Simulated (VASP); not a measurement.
# KAgBr2 (R-3m) in VASP: single point with PBE

Aim: the single point of KAgBr2 with PBE.

Everything below comes from runs of VASP 6.6.1. Logs are shortened: lines on timing, memory, paths and dates and some standing lists are left out, and cuts for length are marked.

### Step 1. The cell of the first run

Symmetry: R-3m, No. 166, trigonal system. Conventional cell: a = 4.371 Å, b = 4.371 Å, c = 21.208 Å, α = 90.00°, β = 90.00°, γ = 120.00°. K (site symmetry -3m) has 6 Br at 3.24 Å and 6 Ag at 4.34 Å and 6 K at 4.37 Å within 4.4 Å. Within 3.9 Å of Ag (site symmetry -3m) lie 6 Br at 2.94 Å. Br (site symmetry 3m) has 3 Ag at 2.94 Å and 3 K at 3.24 Å and 3 Br at 3.93 Å within 4.0 Å.

### Step 2. Single point, PBE

INCAR

```
PREC = Accurate ; ENCUT = 520
EDIFF = 1E-7 ; ISMEAR = 0
SIGMA = 0.01 ; LREAL = F
LASPH = T ; NELM = 100
ALGO = Normal ; ISIF = 2
LWAVE = F ; LCHARG = F
GGA = PE ; NBANDS = 25
```

KPOINTS

```
Automatic mesh
0
Gamma
  6 6 6
```

POSCAR

```
KAgBr2
1.0
    2.1856115241      1.2618634018      7.0693491411
   -2.1856115241      1.2618634018      7.0693491411
    0.0000000000     -2.5237268035      7.0693491411
K Ag Br
1 1 2
Direct
    1.0000000000      0.0000000000      0.0000000000
    0.5000000000      0.5000000000      0.5000000000
    0.2377266228      0.2377266228      0.2377266228
    0.7622733772      0.7622733772      0.7622733772
```

Potentials or basis: VASP PAW PBE potentials, release 64 (K_sv, Ag, Br).

Command:

```
> cat potpaw_PBE.64/K_sv/POTCAR potpaw_PBE.64/Ag/POTCAR potpaw_PBE.64/Br/POTCAR > POTCAR
> mpirun -np 1 vasp_std > vasp.out
```

OUTCAR:

```text
PREC = Accurate
   ENCUT = 520
   EDIFF = 1E-7
   ISMEAR = 0
   LREAL = F
   LASPH = T
   NELM = 100
   ISIF = 2
   GGA = PE

 ion  position               nearest neighbor table
   1  0.000  0.000  0.000-   4 3.24   3 3.24   4 3.24   4 3.24   3 3.24   3 3.24
   2  0.500  0.500  0.500-   3 2.94   4 2.94   3 2.94   3 2.94   4 2.94   4 2.94
   3  0.238  0.238  0.238-   2 2.94   2 2.94   2 2.94   1 3.24   1 3.24   1 3.24
   4  0.762  0.762  0.762-   2 2.94   2 2.94   2 2.94   1 3.24   1 3.24   1 3.24

  LATTYP: Found a trigonal (rhomboedric) cell.
 ALAT       =     7.5063236180
 COS(alpha) =     0.8304407951

  Lattice vectors:

 A1 = (   2.1856115241,   1.2618634018,   7.0693491411)
 A2 = (  -2.1856115241,   1.2618634018,   7.0693491411)
 A3 = (   0.0000000000,  -2.5237268035,   7.0693491411)

Analysis of symmetry for initial positions (statically):
=====================================================================
 Subroutine PRICEL returns:
 Original cell was already a primitive cell.

 Routine SETGRP: Setting up the symmetry group for a
 trigonal (rhombohedral) supercell.

 Subroutine GETGRP returns: Found 12 space group operations
 (whereof 12 operations were pure point group operations)
 out of a pool of 12 trial point group operations.

The static configuration has the point symmetry D_3d.

Analysis of symmetry for dynamics (positions and initial velocities):
=====================================================================
 Subroutine PRICEL returns:
 Original cell was already a primitive cell.

 Routine SETGRP: Setting up the symmetry group for a
 trigonal (rhombohedral) supercell.

 Subroutine GETGRP returns: Found 12 space group operations
 (whereof 12 operations were pure point group operations)
 out of a pool of 12 trial point group operations.

The dynamic configuration has the point symmetry D_3d.

 Subroutine INISYM returns: Found 12 space group operations
 (whereof 12 operations are pure point group operations),
 and found     1 'primitive' translations

----------------------------------------------------------------------------------------

                                     Primitive cell

  volume of cell :     116.9812

  direct lattice vectors                    reciprocal lattice vectors
     2.185611524  1.261863402  7.069349141     0.228768926  0.132079801  0.047151913
    -2.185611524  1.261863402  7.069349141    -0.228768926  0.132079801  0.047151913
     0.000000000 -2.523726803  7.069349141     0.000000000 -0.264159601  0.047151913

  length of vectors
     7.506323618  7.506323618  7.506323618     0.268334862  0.268334862  0.268334862

  position of ions in fractional coordinates (direct lattice)
     0.000000000  0.000000000  0.000000000
     0.500000000  0.500000000  0.500000000
     0.237726623  0.237726623  0.237726623
     0.762273377  0.762273377  0.762273377

  ion indices of the primitive-cell ions
   primitive index   ion index
                 1           1
                 2           2
                 3           3
                 4           4

----------------------------------------------------------------------------------------

 KPOINTS: Automatic mesh

Automatic generation of k-mesh.
 Grid dimensions read from file:
 generate k-points for:    6    6    6

 Generating k-lattice:

  Cartesian coordinates                     Fractional coordinates (reciprocal lattice)
     0.038128154  0.022013300  0.007858652     0.166666667  0.000000000  0.000000000
    -0.038128154  0.022013300  0.007858652     0.000000000  0.166666667  0.000000000
     0.000000000 -0.044026600  0.007858652     0.000000000  0.000000000  0.166666667

  Length of vectors
     0.044722477  0.044722477  0.044722477

  Shift w.r.t. Gamma in fractional coordinates (k-lattice)
     0.000000000  0.000000000  0.000000000

 Subroutine IBZKPT returns following result:
 ===========================================

 Found     32 irreducible k-points:

 Following reciprocal coordinates:
            Coordinates               Weight
  0.000000  0.000000  0.000000      1.000000
  0.166667  0.000000  0.000000      6.000000
  0.333333  0.000000  0.000000      6.000000
  0.500000  0.000000  0.000000      3.000000
  0.166667  0.166667  0.000000      6.000000
  0.333333  0.166667  0.000000     12.000000
[... 16 lines left out ...]
  0.500000  0.500000  0.166667      6.000000
 -0.333333  0.500000  0.166667     12.000000
 [... further k-points ...]
   k-points           NKPTS =     32   k-points in BZ     NKDIM =     32   number of bands    NBANDS=     25
   number of dos      NEDOS =    301   number of ions     NIONS =      4
   total plane-waves  NPLWV = 175616
   dimension x,y,z NGX =    56 NGY =   56 NGZ =   56
   dimension x,y,z NGXF=   112 NGYF=  112 NGZF=  112
   ions per type =               1   1   2
   NGX,Y,Z   is equivalent  to a cutoff of  12.40, 12.40, 12.40 a.u.
   NGXF,Y,Z  is equivalent  to a cutoff of  24.81, 24.81, 24.81 a.u.
 SYSTEM =  unknown system
   PREC   = accura    normal or accurate (medium, high low for compatibility)
   ISTART =      0    job   : 0-new  1-cont  2-samecut
   ICHARG =      2    charge: 1-file 2-atom 10-const
   ISPIN  =      1    spin polarized calculation?
   LNONCOLLINEAR =      F non collinear calculations
   LSORBIT =      F    spin-orbit coupling
   LASPH  =      T    aspherical Exc in radial PAW
   ENCUT  =  520.0 eV  38.22 Ry    6.18 a.u.  13.96 13.96 13.96*2*pi/ulx,y,z
   NELM   =    100;   NELMIN=  2; NELMDL= -5     # of ELM steps
   EDIFF  = 0.1E-06   stopping-criterion for ELM
   LREAL  =      F    real-space projection
   EDIFFG = 0.1E-05   stopping-criterion for IOM
   NSW    =      0    number of steps for IOM
   IBRION =     -1    ionic relax: 0-MD 1-quasi-New 2-CG
   NFREE  =      0    steps in history (QN), initial steepest desc. (CG)
   ISIF   =      2    stress and relaxation
   ISYM   =      2    0-nonsym 1-usesym 2-fastsym
   POTIM  = 0.5000    time-step for ionic-motion
   TEBEG  =    0.0;   TEEND  =   0.0 temperature during run
   PSTRESS=    0.0 pullay stress
   NELECT =      34.0000    total number of electrons
   NUPDOWN=      -1.0000    fix difference up-down
   EMIN   =  10.00;   EMAX   =-10.00  energy-range for DOS
   EFERMI =   0.00;   METHOD = LEGACY
   ISMEAR =     0;   SIGMA  =   0.01  broadening in eV -4-tet -1-fermi 0-gaus
   EFERMI_NEDOS =   21; number of points for ismear=-14 and -15
   IALGO  =     38    algorithm
   IMIX   =      4    mixing-type and parameters
     AMIX     =   0.40;   BMIX     =  1.00
     AMIX_MAG =   1.60;   BMIX_MAG =  1.00
  volume/ion in A,a.u.               =      29.25       197.36
  Fermi-wavevector in a.u.,A,eV,Ry     =   1.084416  2.049249 15.999872  1.175957
  Thomas-Fermi vector in A             =   2.220505
   LORBIT       =      0    0 simple, 1 ext, 2 COOP (PROOUT), +10 PAW based schemes
   GGA     = PE    functional components
   LHFCALC =     F    Hartree Fock is set to
   AEXX    =    0.0000 exact exchange contribution
   IVDW    =     0    specifies the selected vdW correction
   LEPSILON=     F    determine dielectric tensor
   LRPA    =     F    only Hartree local field effects (RPA)
 non-spin polarized calculation
 Gauss-broadening in eV      SIGMA  =   0.01
  energy-cutoff  :      520.00
  volume of cell :      116.98
 maximum number of plane-waves:      3165
   NGX = 27   NGY = 27   NGZ = 27

 number of electron      33.9999997 magnetization

 Free energy of the ion-electron system (eV)
  ---------------------------------------------------
  ext. energy  EPLUGINS =         0.00000000
  ---------------------------------------------------
  free energy    TOTEN  =       -11.10103702 eV

  energy without entropy =      -11.10103702  energy(sigma->0) =      -11.10103702

 E-fermi :   0.9413     XC(G=0):  -8.4908

 val. band max:        0.8547153461   @ k =   0.5000   0.5000   0.5000
 cond. band min:       3.0996004019   @ k =   0.0000   0.0000   0.0000
 fundamental gap:      2.2448850559
 Fermi energy:         0.9412555171

 k-point     1 :       0.0000    0.0000    0.0000
  band No.  band energies     occupation
      1     -28.0266      2.00000
      2     -12.9712      2.00000
      3     -12.8481      2.00000
      4     -11.5078      2.00000
      5     -11.5078      2.00000
      6     -11.3091      2.00000
[... 17 lines left out ...]
     24       8.5622      0.00000
     25       9.3484      0.00000

 k-point     2 :       0.1667    0.0000    0.0000
  band No.  band energies     occupation
      1     -28.0245      2.00000
      2     -12.9484      2.00000
      3     -12.8086      2.00000
      4     -11.5157      2.00000
      5     -11.5055      2.00000
      6     -11.3510      2.00000
[... 17 lines left out ...]
     24       9.0287      0.00000
     25       9.4185      0.00000

 k-point     3 :       0.3333    0.0000    0.0000
  band No.  band energies     occupation
      1     -28.0202      2.00000
      2     -12.8777      2.00000
      3     -12.7550      2.00000
      4     -11.5315      2.00000
      5     -11.5170      2.00000
      6     -11.4129      2.00000
[... 17 lines left out ...]
     24       9.5552      0.00000
     25       9.6123      0.00000

 k-point     4 :       0.5000    0.0000    0.0000
  band No.  band energies     occupation
      1     -28.0181      2.00000
      2     -12.8402      2.00000
      3     -12.7280      2.00000
      4     -11.5488      2.00000
      5     -11.5393      2.00000
      6     -11.4179      2.00000
[... 17 lines left out ...]
     24       9.3548      0.00000
     25       9.6500      0.00000
[... 477 lines left out ...]
 k-point    22 :      -0.1667    0.3333    0.1667
  band No.  band energies     occupation
      1     -28.0181      2.00000
      2     -12.8568      2.00000
      3     -12.7095      2.00000
      4     -11.5458      2.00000
      5     -11.5129      2.00000
      6     -11.4500      2.00000
[... 17 lines left out ...]
     24       9.5268      0.00000
     25      10.0475      0.00000

 k-point    23 :       0.5000    0.5000    0.1667
  band No.  band energies     occupation
      1     -28.0202      2.00000
      2     -12.9002      2.00000
      3     -12.7318      2.00000
      4     -11.5315      2.00000
      5     -11.5107      2.00000
      6     -11.4185      2.00000
[... 17 lines left out ...]
     24       9.1583      0.00000
     25       9.4503      0.00000

 k-point    24 :      -0.3333    0.5000    0.1667
  band No.  band energies     occupation
      1     -28.0181      2.00000
      2     -12.8343      2.00000
      3     -12.7372      2.00000
      4     -11.5472      2.00000
      5     -11.5091      2.00000
      6     -11.4456      2.00000
[... 17 lines left out ...]
     24       9.3892      0.00000
     25      10.2106      0.00000

 [... further k-points ...]
[... 5 lines left out ...]
  --------------------------------------------------------------------------------------
  -------------------------------------------------------------------------------------
  Total        0.7161078      0.7161078      0.6017805      0.0000000      0.0000000      0.0000000
  in kB        9.8078313      9.8078313      8.2420020      0.0000000      0.0000000      0.0000000
  external PRESSURE =       9.2858882 kB  Pullay stress =       0.0000000 kB

 VOLUME and BASIS-vectors are now :
 -----------------------------------------------------------------------------
  energy-cutoff  :      520.00
  volume of cell :      116.98
      direct lattice vectors                 reciprocal lattice vectors
     2.185611524  1.261863402  7.069349141     0.228768926  0.132079801  0.047151913
    -2.185611524  1.261863402  7.069349141    -0.228768926  0.132079801  0.047151913
     0.000000000 -2.523726803  7.069349141     0.000000000 -0.264159601  0.047151913

 POSITION                                       TOTAL-FORCE (eV/Angst)
 -----------------------------------------------------------------------------------
      0.00000      0.00000      0.00000         0.000000     -0.000000      0.000000
      0.00000      0.00000     10.60402         0.000000     -0.000000     -0.000000
      0.00000      0.00000      5.04172         0.000000     -0.000000     -0.012704
      0.00000      0.00000     16.16633         0.000000      0.000000      0.012704
 -----------------------------------------------------------------------------------
    total drift:                                0.000000      0.000000      0.000000

  FREE ENERGIE OF THE ION-ELECTRON SYSTEM (eV)
  ---------------------------------------------------
  free  energy   TOTEN  =       -11.1010370209 eV

  energy  without entropy=      -11.1010370209  energy(sigma->0) =      -11.10103702
```

Wall time 4 min (1 thread of Intel Xeon (Emerald Rapids), shared host); peak memory 0.45 GiB.

Results:

* Free energy: -11.1010 eV
* Pressure: 0.9 GPa
* Largest force: 0.013 eV/Å
* Band gap on the k mesh: 2.24 eV (least direct gap 2.37 eV)

Forces on the atoms (eV/Å):
```
K    0.000  0.000  0.000
Ag   0.000  0.000  0.000
Br   0.000  0.000 -0.013
Br   0.000  0.000  0.013
```

Stress tensor (GPa, compression positive):
```
0.98 0.00 0.00
0.00 0.98 0.00
0.00 0.00 0.82
```

Levels at points of the mesh, in eV from the valence-band top:
```csv
k point,band 14,band 15,band 16,band 17,band 18,band 19,band 20,band 21
"(0.00, 0.00, 0.00)",-1.17,-1.02,-0.13,-0.13,2.24,4.81,6.34,7.33
"(0.50, 0.00, 0.00)",-1.72,-1.57,-0.37,-0.09,4.24,5.19,6.45,7.20
"(0.50, 0.50, 0.00)",-1.59,-1.57,-0.32,-0.14,3.86,5.13,5.40,8.28
"(0.50, 0.50, 0.50)",-1.31,-1.31,0.00,0.00,3.31,4.40,5.73,6.92
```

A k mesh can miss the band edges.
